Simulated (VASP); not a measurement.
# W2NO2 in VASP: single point with PBE+D3(BJ)

Aim: the single point of W2NO2 with PBE+D3(BJ).

Everything below comes from runs of VASP 6.6.1. Logs are shortened: lines on timing, memory, paths and dates and some standing lists are left out, and cuts for length are marked.

**1. The structure**

The cell holds a slab with vacuum, 5 atoms: a = 3.079 Å, b = 3.079 Å, c = 34.000 Å, α = 90.00°, β = 90.00°, γ = 120.00°.

The cell was built by a generator and needn't be a form met in nature.

**2. Single point, PBE+D3(BJ)**

INCAR reads:

```
PREC     = Accurate       # precision mode
ENCUT    = 520            # plane-wave cutoff, eV
EDIFF    = 1E-6           # SCF threshold, eV
ISMEAR   = 0              # smearing method
SIGMA    = 0.1            # smearing width, eV
LREAL    = F              # projectors in reciprocal space
LASPH    = T              # aspherical terms in the spheres
NELM     = 100            # most SCF steps
ALGO     = Normal         # electronic algorithm
ISIF     = 2              # what is computed and relaxed
LWAVE    = F              # write WAVECAR
LCHARG   = T              # write CHGCAR
LDIPOL   = T            
IDIPOL   = 3            
DIPOL    = 0.5 0.5 0.500
GGA      = PE             # functional
IVDW     = 12             # dispersion correction
LELF     = T              # ELF
LVHAR    = T            
LVACPOTAV= T            
NBANDS   = 30             # bands
```

KPOINTS reads:

```
Automatic mesh
0
Gamma
  9 9 1
```

POSCAR reads:

```
W2NO2
1.0
    3.0785600000      0.0000000000      0.0000000000
   -1.5392800000      2.6661111671      0.0000000000
    0.0000000000      0.0000000000     34.0000000000
W N O
2 1 2
Direct
    0.3333333333      0.6666666667      0.5365114427
    0.6666666667      0.3333333333      0.4634885573
    0.0000000000      0.0000000000      0.5000000000
    0.0000000000      0.0000000000      0.5721111362
    0.0000000000      0.0000000000      0.4278888638
```

Potentials or basis: VASP PAW PBE potentials, release 64 (W_sv, N, O).

Started as:

```console
$ cat potpaw_PBE.64/W_sv/POTCAR potpaw_PBE.64/N/POTCAR potpaw_PBE.64/O/POTCAR > POTCAR
$ mpirun -np 1 vasp_std > vasp.out
```

OUTCAR:

```text
PREC = Accurate
   ENCUT = 520
   EDIFF = 1E-6
   ISMEAR = 0
   LREAL = F
   LASPH = T
   NELM = 100
   ISIF = 2
   GGA = PE
   IVDW = 12
 IVDW          = 12

 ion  position               nearest neighbor table
   1  0.333  0.667  0.537-   4 2.15   4 2.15   4 2.15   3 2.17   3 2.17   3 2.17   2 3.05   2 3.05
                             2 3.05
   2  0.667  0.333  0.463-   5 2.15   5 2.15   5 2.15   3 2.17   3 2.17   3 2.17   1 3.05   1 3.05
                             1 3.05
   3  0.000  0.000  0.500-   1 2.17   2 2.17   2 2.17   1 2.17   2 2.17   1 2.17
   4  0.000  0.000  0.572-   1 2.15   1 2.15   1 2.15
   5  0.000  0.000  0.428-   2 2.15   2 2.15   2 2.15

  LATTYP: Found a hexagonal cell.
 ALAT       =     3.0785600000
 C/A-ratio  =    11.0441245258

  Lattice vectors:

 A1 = (   3.0785600000,   0.0000000000,   0.0000000000)
 A2 = (  -1.5392800000,   2.6661111671,   0.0000000000)
 A3 = (   0.0000000000,   0.0000000000,  34.0000000000)

Analysis of symmetry for initial positions (statically):
=====================================================================
 Subroutine PRICEL returns:
 Original cell was already a primitive cell.

 Routine SETGRP: Setting up the symmetry group for a
 hexagonal supercell.

 Subroutine GETGRP returns: Found 12 space group operations
 (whereof 12 operations were pure point group operations)
 out of a pool of 24 trial point group operations.

The static configuration has the point symmetry D_3d.

Analysis of symmetry for dynamics (positions and initial velocities):
=====================================================================
 Subroutine PRICEL returns:
 Original cell was already a primitive cell.

 Routine SETGRP: Setting up the symmetry group for a
 hexagonal supercell.

 Subroutine GETGRP returns: Found 12 space group operations
 (whereof 12 operations were pure point group operations)
 out of a pool of 24 trial point group operations.

The dynamic configuration has the point symmetry D_3d.

 Subroutine INISYM returns: Found 12 space group operations
 (whereof 12 operations are pure point group operations),
 and found     1 'primitive' translations

----------------------------------------------------------------------------------------

                                     Primitive cell

  volume of cell :     279.0646

  direct lattice vectors                    reciprocal lattice vectors
     3.078560000  0.000000000  0.000000000     0.324827192  0.187539067  0.000000000
    -1.539280000  2.666111167  0.000000000     0.000000000  0.375078133  0.000000000
     0.000000000  0.000000000 34.000000000     0.000000000  0.000000000  0.029411765

  length of vectors
     3.078560000  3.078560000 34.000000000     0.375078133  0.375078133  0.029411765

  position of ions in fractional coordinates (direct lattice)
     0.333333333  0.666666667  0.536511443
     0.666666667  0.333333333  0.463488557
     0.000000000  0.000000000  0.500000000
     0.000000000  0.000000000  0.572111136
     0.000000000  0.000000000  0.427888864

  ion indices of the primitive-cell ions
   primitive index   ion index
                 1           1
                 2           2
                 3           3
                 4           4
                 5           5

----------------------------------------------------------------------------------------

 KPOINTS: Automatic mesh

Automatic generation of k-mesh.
 Grid dimensions read from file:
 generate k-points for:    9    9    1

 Generating k-lattice:

  Cartesian coordinates                     Fractional coordinates (reciprocal lattice)
     0.036091910  0.020837674  0.000000000     0.111111111  0.000000000  0.000000000
     0.000000000  0.041675348  0.000000000     0.000000000  0.111111111  0.000000000
     0.000000000  0.000000000  0.029411765     0.000000000  0.000000000  1.000000000

  Length of vectors
     0.041675348  0.041675348  0.029411765

  Shift w.r.t. Gamma in fractional coordinates (k-lattice)
     0.000000000  0.000000000  0.000000000

 Subroutine IBZKPT returns following result:
 ===========================================

 Found     12 irreducible k-points:

 Following reciprocal coordinates:
            Coordinates               Weight
  0.000000  0.000000  0.000000      1.000000
  0.111111  0.000000  0.000000      6.000000
  0.222222  0.000000  0.000000      6.000000
  0.333333  0.000000  0.000000      6.000000
  0.444444  0.000000  0.000000      6.000000
  0.111111  0.111111  0.000000      6.000000
  0.222222  0.111111  0.000000     12.000000
  0.333333  0.111111  0.000000     12.000000
  0.444444  0.111111  0.000000      6.000000
  0.222222  0.222222  0.000000      6.000000
  0.333333  0.222222  0.000000     12.000000
  0.333333  0.333333  0.000000      2.000000
   k-points           NKPTS =     12   k-points in BZ     NKDIM =     12   number of bands    NBANDS=     30
   number of dos      NEDOS =    301   number of ions     NIONS =      5
   total plane-waves  NPLWV = 147456
   dimension x,y,z NGX =    24 NGY =   24 NGZ =  256
   dimension x,y,z NGXF=    48 NGYF=   48 NGZF=  512
   ions per type =               2   1   2
   NGX,Y,Z   is equivalent  to a cutoff of  12.96, 12.96, 12.52 a.u.
   NGXF,Y,Z  is equivalent  to a cutoff of  25.92, 25.92, 25.03 a.u.
 SYSTEM =  unknown system
   PREC   = accura    normal or accurate (medium, high low for compatibility)
   ISTART =      0    job   : 0-new  1-cont  2-samecut
   ICHARG =      2    charge: 1-file 2-atom 10-const
   ISPIN  =      1    spin polarized calculation?
   LNONCOLLINEAR =      F non collinear calculations
   LSORBIT =      F    spin-orbit coupling
   LASPH  =      T    aspherical Exc in radial PAW
   ENCUT  =  520.0 eV  38.22 Ry    6.18 a.u.   5.72  5.72 63.22*2*pi/ulx,y,z
   NELM   =    100;   NELMIN=  2; NELMDL= -5     # of ELM steps
   EDIFF  = 0.1E-05   stopping-criterion for ELM
   LREAL  =      F    real-space projection
   EDIFFG = 0.1E-04   stopping-criterion for IOM
   NSW    =      0    number of steps for IOM
   IBRION =     -1    ionic relax: 0-MD 1-quasi-New 2-CG
   NFREE  =      0    steps in history (QN), initial steepest desc. (CG)
   ISIF   =      2    stress and relaxation
   ISYM   =      2    0-nonsym 1-usesym 2-fastsym
   POTIM  = 0.5000    time-step for ionic-motion
   TEBEG  =    0.0;   TEEND  =   0.0 temperature during run
   PSTRESS=    0.0 pullay stress
   NELECT =      45.0000    total number of electrons
   NUPDOWN=      -1.0000    fix difference up-down
   EMIN   =  10.00;   EMAX   =-10.00  energy-range for DOS
   EFERMI =   0.00;   METHOD = LEGACY
   ISMEAR =     0;   SIGMA  =   0.10  broadening in eV -4-tet -1-fermi 0-gaus
   EFERMI_NEDOS =   21; number of points for ismear=-14 and -15
   IALGO  =     38    algorithm
   IMIX   =      4    mixing-type and parameters
     AMIX     =   0.40;   BMIX     =  1.00
     AMIX_MAG =   1.60;   BMIX_MAG =  1.00
  volume/ion in A,a.u.               =      55.81       376.64
  Fermi-wavevector in a.u.,A,eV,Ry     =   0.891068  1.683874 10.803050  0.794002
  Thomas-Fermi vector in A             =   2.012840
   LORBIT       =      0    0 simple, 1 ext, 2 COOP (PROOUT), +10 PAW based schemes
   GGA     = PE    functional components
   LHFCALC =     F    Hartree Fock is set to
   AEXX    =    0.0000 exact exchange contribution
   IVDW    =    12    specifies the selected vdW correction
   LEPSILON=     F    determine dielectric tensor
   LRPA    =     F    only Hartree local field effects (RPA)
 non-spin polarized calculation
 Gauss-broadening in eV      SIGMA  =   0.10
  energy-cutoff  :      520.00
  volume of cell :      279.06
 maximum number of plane-waves:      7552
 NGX is ok and might be reduce to    24
   NGX = 11   NGY = 11   NGZ =127

 dipolmoment           0.000000      0.000000     -0.000000 electrons x Angstroem

 number of electron      44.9999997 magnetization

 dipolmoment           0.000000      0.000000      0.000000 electrons x Angstroem

 Free energy of the ion-electron system (eV)
  ---------------------------------------------------
  ext. energy  EPLUGINS =         0.00000000
  ---------------------------------------------------
  free energy    TOTEN  =       -47.99514432 eV

  energy without entropy =      -47.98605594  energy(sigma->0) =      -47.99060013

 E-fermi :  -2.8066     XC(G=0):  -2.8646

 val. band max:       -2.9308127787   @ k =   0.3333   0.2222   0.0000
 cond. band min:      -2.7773603779   @ k =   0.3333   0.3333   0.0000
 fundamental gap:      0.1534524008
 Fermi energy:        -2.8065921710

 k-point     1 :       0.0000    0.0000    0.0000
  band No.  band energies     occupation
      1     -78.9130      2.00000
      2     -78.8895      2.00000
      3     -43.3327      2.00000
      4     -42.9738      2.00000
      5     -42.9073      2.00000
      6     -42.9073      2.00000
[... 22 lines left out ...]
     29      -0.7272      0.00000
     30       0.2162      0.00000

 k-point     2 :       0.1111    0.0000    0.0000
  band No.  band energies     occupation
      1     -78.9093      2.00000
      2     -78.8869      2.00000
      3     -43.3156      2.00000
      4     -43.0040      2.00000
      5     -42.9374      2.00000
      6     -42.9246      2.00000
[... 22 lines left out ...]
     29      -0.6851      0.00000
     30      -0.0592      0.00000

 k-point     3 :       0.2222    0.0000    0.0000
  band No.  band energies     occupation
      1     -78.8995      2.00000
      2     -78.8807      2.00000
      3     -43.2795      2.00000
      4     -43.1360      2.00000
      5     -43.0509      2.00000
      6     -42.9654      2.00000
[... 286 lines left out ...]
     29       0.6723      0.00000
     30       1.0473      0.00000

 k-point    12 :       0.3333    0.3333    0.0000
  band No.  band energies     occupation
      1     -78.8710      2.00000
      2     -78.8710      2.00000
      3     -43.3210      2.00000
      4     -43.2411      2.00000
      5     -43.2411      2.00000
      6     -43.1907      2.00000
[... 22 lines left out ...]
     29       0.6963      0.00000
     30       1.1523      0.00000

------------------------ aborting loop because EDIFF is reached ----------------------------------------

 Edisp (eV)   -1.13553

 E8    (eV) :    -0.5202

  FORCE on cell =-STRESS in cart. coord.  units (eV):
  Direction    XX          YY          ZZ          XY          YZ          ZX
  --------------------------------------------------------------------------------------
  -------------------------------------------------------------------------------------
  Total     -12.68933   -12.68933     4.68012    -0.00000     0.00000    -0.00000
  in kB     -72.85253   -72.85253    26.86968    -0.00000     0.00000    -0.00000
  external pressure =      -39.61 kB  Pullay stress =        0.00 kB

 VOLUME and BASIS-vectors are now :
 -----------------------------------------------------------------------------
  energy-cutoff  :      520.00
  volume of cell :      279.06
      direct lattice vectors                 reciprocal lattice vectors
     3.078560000  0.000000000  0.000000000     0.324827192  0.187539067  0.000000000
    -1.539280000  2.666111167  0.000000000     0.000000000  0.375078133  0.000000000
     0.000000000  0.000000000 34.000000000     0.000000000  0.000000000  0.029411765

 POSITION                                       TOTAL-FORCE (eV/Angst)
 -----------------------------------------------------------------------------------
     -0.00000      1.77741     18.24139         0.000000     -0.000000      3.558993
      1.53928      0.88870     15.75861        -0.000000      0.000000     -3.558993
      0.00000      0.00000     17.00000        -0.000000      0.000000      0.000000
      0.00000      0.00000     19.45178         0.000000     -0.000000     -0.832023
      0.00000      0.00000     14.54822        -0.000000      0.000000      0.832023
 -----------------------------------------------------------------------------------
    total drift:                               -0.000000      0.000000      0.000000

  FREE ENERGIE OF THE ION-ELECTRON SYSTEM (eV)
  ---------------------------------------------------
  free  energy   TOTEN  =       -49.1306710931 eV

  energy  without entropy=      -49.1215827093  energy(sigma->0) =      -49.12612690

 vacuum level on the upper side and lower side of the slab         3.066         3.066
```

Run time: 73 s. Hardware: 1 thread of AMD EPYC 9R45 (Zen 5), shared host; peak memory 0.4 GiB.

What came out:

* Free energy: -49.1307 eV
* Largest force: 3.559 eV/Å
* Band gap on the k mesh: none (metal or under the smearing width)
* Dispersion energy per atom: -0.227 eV
* Work function of the upper face: 5.87 eV
* Work function of the lower face: 5.87 eV

Forces in eV/Å, atoms in the order of the input:
```
W    0.000  0.000  3.559
W    0.000  0.000 -3.559
N    0.000  0.000  0.000
O    0.000  0.000 -0.832
O    0.000  0.000  0.832
```

Caveat: an odd number of electrons without spin polarisation forces a metal; a magnetic or distorted state may lie lower.
